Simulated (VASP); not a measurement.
# Cr2B3 (P6/mmm) in VASP: notebook

Runs on Cr2B3. Level: PBE. Tasks: single point, relaxation of cell and atoms.

Everything below comes from runs of VASP 6.6.1. Logs are shortened: lines on timing, memory, paths and dates and some standing lists are left out, and cuts for length are marked.

## (1) The cell of the first run

Symmetry: P6/mmm, No. 191, hexagonal system. The conventional cell has a = 3.530 Å, b = 3.530 Å, c = 5.208 Å, α = 90.00°, β = 90.00°, γ = 120.00°. Cr (site symmetry -6m2) has 3 Cr at 2.04 Å and 6 B at 2.80 Å within 2.8 Å. B (site symmetry mmm) has 4 B at 1.77 Å within 2.3 Å.

The cell was built from a structure type or drawn by symmetry, and may not be a known phase.

## (2) Single point, PBE, collinear spin, ferromagnetic start

File INCAR:

```
  ALGO = Normal
  EDIFF = 1E-6
  ENCUT = 500
  GGA = PE
  GGA_COMPAT = F
  ISIF = 2
  ISMEAR = 0
  ISPIN = 2
  LASPH = T
  LCHARG = T
  LELF = T
  LMAXMIX = 4
  LORBIT = 11
  LREAL = F
  LVHAR = T
  LWAVE = F
  MAGMOM = 3 3 0 0 0
  NBANDS = 28
  NELM = 200
  PREC = Accurate
  SIGMA = 0.1
```

File KPOINTS:

```
k-points
0
Gamma
  6 6 4
```

File POSCAR:

```
Cr2B3
1.0
    3.5301566900      0.0000000000      0.0000000000
   -1.7650783400      3.0572053700      0.0000000000
    0.0000000000      0.0000000000      5.2079176600
Cr B
2 3
Direct
    0.3333333300      0.6666666700      0.0000000000
    0.6666666700      0.3333333300      0.0000000000
    0.5000000000      0.0000000000      0.5000000000
    0.0000000000      0.5000000000      0.5000000000
    0.5000000000      0.5000000000      0.5000000000
```

Potentials or basis: VASP PAW PBE potentials, release 64 (Cr_pv, B).

Command:

```bash
$ cat potpaw_PBE.64/Cr_pv/POTCAR potpaw_PBE.64/B/POTCAR > POTCAR
$ mpirun -np 1 vasp_std > vasp.out
```

OUTCAR:

```text
EDIFF = 1E-6
   ENCUT = 500
   GGA = PE
   ISIF = 2
   ISMEAR = 0
   ISPIN = 2
   LASPH = T
   LORBIT = 11
   LREAL = F
   NELM = 200
   PREC = Accurate

 ion  position               nearest neighbor table
   1  0.333  0.667  0.000-   2 2.04   2 2.04   2 2.04
   2  0.667  0.333  0.000-   1 2.04   1 2.04   1 2.04
   3  0.500  0.000  0.500-   5 1.77   5 1.77   4 1.77   4 1.77
   4  0.000  0.500  0.500-   5 1.77   5 1.77   3 1.77   3 1.77
   5  0.500  0.500  0.500-   3 1.77   3 1.77   4 1.77   4 1.77

  LATTYP: Found a hexagonal cell.
 ALAT       =     3.5301566900
 C/A-ratio  =     1.4752652976

  Lattice vectors:

 A1 = (   3.5301566900,   0.0000000000,   0.0000000000)
 A2 = (  -1.7650783400,   3.0572053700,   0.0000000000)
 A3 = (   0.0000000000,   0.0000000000,   5.2079176600)

Analysis of symmetry for initial positions (statically):
=====================================================================
 Subroutine PRICEL returns:
 Original cell was already a primitive cell.

 Routine SETGRP: Setting up the symmetry group for a
 hexagonal supercell.

 Subroutine GETGRP returns: Found 24 space group operations
 (whereof 24 operations were pure point group operations)
 out of a pool of 24 trial point group operations.

The static configuration has the point symmetry D_6h.

Analysis of symmetry for dynamics (positions and initial velocities):
=====================================================================
 Subroutine PRICEL returns:
 Original cell was already a primitive cell.

 Routine SETGRP: Setting up the symmetry group for a
 hexagonal supercell.

 Subroutine GETGRP returns: Found 24 space group operations
 (whereof 24 operations were pure point group operations)
 out of a pool of 24 trial point group operations.

The dynamic configuration has the point symmetry D_6h.

Analysis of structural, dynamic, and magnetic symmetry:
=====================================================================
 Subroutine PRICEL returns:
 Original cell was already a primitive cell.

 Routine SETGRP: Setting up the symmetry group for a
 hexagonal supercell.

 Subroutine GETGRP returns: Found 24 space group operations
 (whereof 24 operations were pure point group operations)
 out of a pool of 24 trial point group operations.

The overall configuration has the point symmetry D_6h.

 Subroutine INISYM returns: Found 24 space group operations
 (whereof 24 operations are pure point group operations),
 and found     1 'primitive' translations

----------------------------------------------------------------------------------------

                                     Primitive cell

  volume of cell :      56.2060

  direct lattice vectors                    reciprocal lattice vectors
     3.530156690  0.000000000  0.000000000     0.283273545  0.163548057  0.000000000
    -1.765078340  3.057205370  0.000000000     0.000000000  0.327096115  0.000000000
     0.000000000  0.000000000  5.207917660     0.000000000  0.000000000  0.192015325

  length of vectors
     3.530156690  3.530156685  5.207917660     0.327096115  0.327096115  0.192015325

  position of ions in fractional coordinates (direct lattice)
     0.333333330  0.666666670  0.000000000
     0.666666670  0.333333330  0.000000000
     0.500000000  0.000000000  0.500000000
     0.000000000  0.500000000  0.500000000
     0.500000000  0.500000000  0.500000000

  ion indices of the primitive-cell ions
   primitive index   ion index
                 1           1
                 2           2
                 3           3
                 4           4
                 5           5

----------------------------------------------------------------------------------------

 KPOINTS: k-points

Automatic generation of k-mesh.
 Grid dimensions read from file:
 generate k-points for:    6    6    4

 Generating k-lattice:

  Cartesian coordinates                     Fractional coordinates (reciprocal lattice)
     0.047212258  0.027258010  0.000000000     0.166666667  0.000000000  0.000000000
     0.000000000  0.054516019  0.000000000     0.000000000  0.166666667  0.000000000
     0.000000000  0.000000000  0.048003831     0.000000000  0.000000000  0.250000000

  Length of vectors
     0.054516019  0.054516019  0.048003831

  Shift w.r.t. Gamma in fractional coordinates (k-lattice)
     0.000000000  0.000000000  0.000000000

 Subroutine IBZKPT returns following result:
 ===========================================

 Found     21 irreducible k-points:

 Following reciprocal coordinates:
            Coordinates               Weight
  0.000000  0.000000  0.000000      1.000000
  0.166667 -0.000000  0.000000      6.000000
  0.333333 -0.000000  0.000000      6.000000
  0.500000 -0.000000  0.000000      3.000000
  0.166667  0.166667  0.000000      6.000000
  0.333333  0.166667  0.000000     12.000000
[... 13 lines left out ...]
  0.333333  0.166667  0.500000     12.000000
  0.333333  0.333333  0.500000      2.000000
   k-points           NKPTS =     21   k-points in BZ     NKDIM =     21   number of bands    NBANDS=     28
   number of dos      NEDOS =    301   number of ions     NIONS =      5
   total plane-waves  NPLWV =  31360
   dimension x,y,z NGX =    28 NGY =   28 NGZ =   40
   dimension x,y,z NGXF=    56 NGYF=   56 NGZF=   80
   ions per type =               2   3
   NGX,Y,Z   is equivalent  to a cutoff of  13.19, 13.19, 12.77 a.u.
   NGXF,Y,Z  is equivalent  to a cutoff of  26.37, 26.37, 25.54 a.u.
 SYSTEM =  unknown system
   PREC   = accura    normal or accurate (medium, high low for compatibility)
   ISTART =      0    job   : 0-new  1-cont  2-samecut
   ICHARG =      2    charge: 1-file 2-atom 10-const
   ISPIN  =      2    spin polarized calculation?
   LNONCOLLINEAR =      F non collinear calculations
   LSORBIT =      F    spin-orbit coupling
   LASPH  =      T    aspherical Exc in radial PAW
   ENCUT  =  500.0 eV  36.75 Ry    6.06 a.u.   6.44  6.44  9.50*2*pi/ulx,y,z
   NELM   =    200;   NELMIN=  2; NELMDL= -5     # of ELM steps
   EDIFF  = 0.1E-05   stopping-criterion for ELM
   LREAL  =      F    real-space projection
   EDIFFG = 0.1E-04   stopping-criterion for IOM
   NSW    =      0    number of steps for IOM
   IBRION =     -1    ionic relax: 0-MD 1-quasi-New 2-CG
   NFREE  =      0    steps in history (QN), initial steepest desc. (CG)
   ISIF   =      2    stress and relaxation
   ISYM   =      2    0-nonsym 1-usesym 2-fastsym
   POTIM  = 0.5000    time-step for ionic-motion
   TEBEG  =    0.0;   TEEND  =   0.0 temperature during run
   PSTRESS=    0.0 pullay stress
   NELECT =      33.0000    total number of electrons
   NUPDOWN=      -1.0000    fix difference up-down
   EMIN   =  10.00;   EMAX   =-10.00  energy-range for DOS
   EFERMI =   0.00;   METHOD = LEGACY
   ISMEAR =     0;   SIGMA  =   0.10  broadening in eV -4-tet -1-fermi 0-gaus
   EFERMI_NEDOS =   21; number of points for ismear=-14 and -15
   IALGO  =     38    algorithm
   IMIX   =      4    mixing-type and parameters
     AMIX     =   0.40;   BMIX     =  1.00
     AMIX_MAG =   1.60;   BMIX_MAG =  1.00
  volume/ion in A,a.u.               =      11.24        75.86
  Fermi-wavevector in a.u.,A,eV,Ry     =   1.370835  2.590503 25.567920  1.879189
  Thomas-Fermi vector in A             =   2.496586
   LORBIT       =     11    0 simple, 1 ext, 2 COOP (PROOUT), +10 PAW based schemes
   GGA     = PE    functional components
   LHFCALC =     F    Hartree Fock is set to
   AEXX    =    0.0000 exact exchange contribution
   IVDW    =     0    specifies the selected vdW correction
   LEPSILON=     F    determine dielectric tensor
   LRPA    =     F    only Hartree local field effects (RPA)
 spin polarized calculation
 Gauss-broadening in eV      SIGMA  =   0.10
  energy-cutoff  :      500.00
  volume of cell :       56.21
 maximum number of plane-waves:      1439
 NGX is ok and might be reduce to    28
   NGX = 13   NGY = 13   NGZ = 19

 number of electron      33.0000004 magnetization       0.0021565

 Free energy of the ion-electron system (eV)
  ---------------------------------------------------
  ext. energy  EPLUGINS =         0.00000000
  ---------------------------------------------------
  free energy    TOTEN  =       -33.39492351 eV

  energy without entropy =      -33.37607099  energy(sigma->0) =      -33.38549725

 E-fermi :   6.4974     XC(G=0): -11.3911

 val. band max:        6.4137248670   @ k =   0.3333   0.1667   0.5000
 cond. band min:       6.5567369649   @ k =   0.3333   0.1667   0.2500
 fundamental gap:      0.1430120979
 Fermi energy:         6.4973511965

 spin component 1

 k-point     1 :       0.0000    0.0000    0.0000
  band No.  band energies     occupation
      1     -37.6132      1.00000
      2     -37.6132      1.00000
      3     -36.8723      1.00000
      4     -36.2768      1.00000
      5     -35.7257      1.00000
      6     -35.7257      1.00000
[... 20 lines left out ...]
     27      14.2540      0.00000
[... 597 lines left out ...]
      5     -36.5766      1.00000
      6     -35.4158      1.00000
[... 20 lines left out ...]
     27      13.2457      0.00000
     28      14.2527      0.00000
 Fermi energy:         6.4973511965

 spin component 2

 k-point     1 :       0.0000    0.0000    0.0000
  band No.  band energies     occupation
      1     -37.6125      1.00000
      2     -37.6125      1.00000
      3     -36.8712      1.00000
      4     -36.2758      1.00000
      5     -35.7250      1.00000
      6     -35.7250      1.00000
[... 20 lines left out ...]
     27      14.2457      0.00000
[... 598 lines left out ...]
      6     -35.4151      1.00000
[... 20 lines left out ...]
     27      13.2460      0.00000
     28      14.2536      0.00000

------------------------ aborting loop because EDIFF is reached ----------------------------------------

  FORCE on cell =-STRESS in cart. coord.  units (eV):
  Direction    XX          YY          ZZ          XY          YZ          ZX
  --------------------------------------------------------------------------------------
  -------------------------------------------------------------------------------------
  Total        1.8873822      1.8873822    -12.4786170      0.0000000     -0.0000000     -0.0000000
  in kB       53.8006751     53.8006750   -355.7085737      0.0000001     -0.0000000     -0.0000000
  external PRESSURE =     -82.7024079 kB  Pullay stress =       0.0000000 kB

 VOLUME and BASIS-vectors are now :
 -----------------------------------------------------------------------------
  energy-cutoff  :      500.00
  volume of cell :       56.21
      direct lattice vectors                 reciprocal lattice vectors
     3.530156690  0.000000000  0.000000000     0.283273545  0.163548057  0.000000000
    -1.765078340  3.057205370  0.000000000     0.000000000  0.327096115  0.000000000
     0.000000000  0.000000000  5.207917660     0.000000000  0.000000000  0.192015325

 POSITION                                       TOTAL-FORCE (eV/Angst)
 -----------------------------------------------------------------------------------
     -0.00000      2.03814      0.00000        -0.000000      0.000000      0.000000
      1.76508      1.01907      0.00000        -0.000000      0.000000      0.000000
      1.76508      0.00000      2.60396         0.000000      0.000000      0.000000
     -0.88254      1.52860      2.60396        -0.000000      0.000000      0.000000
      0.88254      1.52860      2.60396         0.000000      0.000000      0.000000
 -----------------------------------------------------------------------------------
    total drift:                                0.000000      0.000000     -0.000000

  FREE ENERGIE OF THE ION-ELECTRON SYSTEM (eV)
  ---------------------------------------------------
  free  energy   TOTEN  =       -33.3949235113 eV

  energy  without entropy=      -33.3760709943  energy(sigma->0) =      -33.38549725

 total charge

# of ion       s       p       d       tot
------------------------------------------
    1        0.407   6.206   4.669  11.283
    2        0.407   6.206   4.669  11.283
    3        0.671   1.168   0.000   1.838
    4        0.671   1.168   0.000   1.838
    5        0.671   1.168   0.000   1.838
--------------------------------------------------
tot          2.826  15.916   9.338  28.079

 magnetization (x)

# of ion       s       p       d       tot
------------------------------------------
    1        0.000   0.000   0.001   0.001
    2        0.000   0.000   0.001   0.001
    3        0.000  -0.000   0.000  -0.000
    4        0.000  -0.000   0.000  -0.000
    5        0.000  -0.000   0.000  -0.000
--------------------------------------------------
tot          0.000   0.000   0.001   0.001
```

Wall time 2.4 min (1 thread of AMD EPYC 7R13, shared host); peak memory 0.19 GiB.

What came out:

```yaml
Free_energy: -33.3949 eV
Pressure: -8.3 GPa
Net_moment: 0.00 μB per cell
Valence_electrons_inside_the_program's_atomic_spheres: Cr 11.28; B 1.84
```

Caveat: the cell stands under tension.

## (3) Single point, PBE

File INCAR:

```
PREC = Accurate
ENCUT = 500
EDIFF = 1E-6
ISMEAR = 0
SIGMA = 0.2
LREAL = False
LASPH = True
NELM = 120
ALGO = Normal
ISIF = 2
LWAVE = False
LCHARG = False
GGA = PE
NBANDS = 44
GGA_COMPAT = False
```

File KPOINTS:

```
regular mesh
0
Gamma
  6 6 4
```

File POSCAR:

```
Cr2B3
1.0
    0.0000000000      0.0000000000      3.6125654049
    3.9942100869      0.0000000000      0.0000000000
    0.0000000000      6.9181748066      0.0000000000
Cr B
4 6
Direct
    0.0000000000      1.0000000000      0.3333333333
    0.0000000000      0.5000000000      0.8333333333
    0.0000000000      0.5000000000      0.1666666667
    0.0000000000      1.0000000000      0.6666666667
    0.5000000000      0.5000000000      0.0000000000
    0.5000000000      0.0000000000      0.5000000000
    0.5000000000      0.7500000000      0.2500000000
    0.5000000000      0.2500000000      0.7500000000
    0.5000000000      0.2500000000      0.2500000000
    0.5000000000      0.7500000000      0.7500000000
```

Potentials or basis: VASP PAW PBE potentials, release 64 (Cr_pv, B).

Command:

```bash
$ cat potpaw_PBE.64/Cr_pv/POTCAR potpaw_PBE.64/B/POTCAR > POTCAR
$ mpirun -np 1 vasp_std > vasp.out
```

Run time: 6 min. Hardware: 1 thread of AMD EPYC 7R13, shared host; peak memory 0.26 GiB.

The run converged. Its results:

* Free energy: -75.7560 eV
* Pressure: -0.2 GPa
* Largest force: 0.008 eV/Å
* Band gap on the k mesh: zero (bands 33 and 34 overlap by 2.21 eV)

Forces in eV/Å, atoms in the order of the input:
```
Cr   0.000 -0.008  0.000
Cr   0.000 -0.008  0.000
Cr   0.000  0.008  0.000
Cr   0.000  0.008  0.000
B    0.000  0.000  0.000
B    0.000  0.000  0.000
B    0.000  0.000  0.000
B    0.000  0.000  0.000
B    0.000  0.000  0.000
B    0.000  0.000  0.000
```

Stress tensor (GPa, compression positive):
```
-0.38  0.00  0.00
 0.00 -0.26  0.00
 0.00  0.00  0.11
```

Levels at points of the mesh, in eV from the Fermi level:
```csv
k point,band 28,band 29,band 30,band 31,band 32,band 33,band 34,band 35,band 36,band 37
"(0.00, 0.00, 0.00)",-2.16,-2.15,-2.01,-1.78,-1.68,0.71,0.71,1.20,1.51,1.51
"(0.50, 0.00, 0.00)",-1.92,-1.37,-1.37,-1.04,-0.51,-0.51,-0.26,-0.02,0.16,0.40
"(0.00, 0.50, 0.00)",-1.97,-1.81,-1.81,-1.38,-1.38,0.65,0.65,1.29,1.29,2.62
"(0.50, 0.50, 0.00)",-1.48,-1.12,-1.12,-0.82,-0.82,-0.47,-0.47,0.50,0.50,1.14
"(0.00, 0.00, 0.50)",-2.24,-1.92,-1.92,-1.90,-1.90,0.96,0.96,1.44,1.44,1.53
"(0.50, 0.00, 0.50)",-1.56,-1.51,-1.51,-1.17,-1.17,-1.01,-1.01,0.12,0.12,0.32
"(0.00, 0.50, 0.50)",-2.01,-1.78,-1.78,-1.68,-1.68,1.20,1.20,1.51,1.51,2.45
"(0.50, 0.50, 0.50)",-1.94,-1.04,-1.04,-0.26,-0.26,-0.02,-0.02,0.16,0.16,1.36
```

Caveat: the run has no spin polarisation.

[end of part 1 of 2]
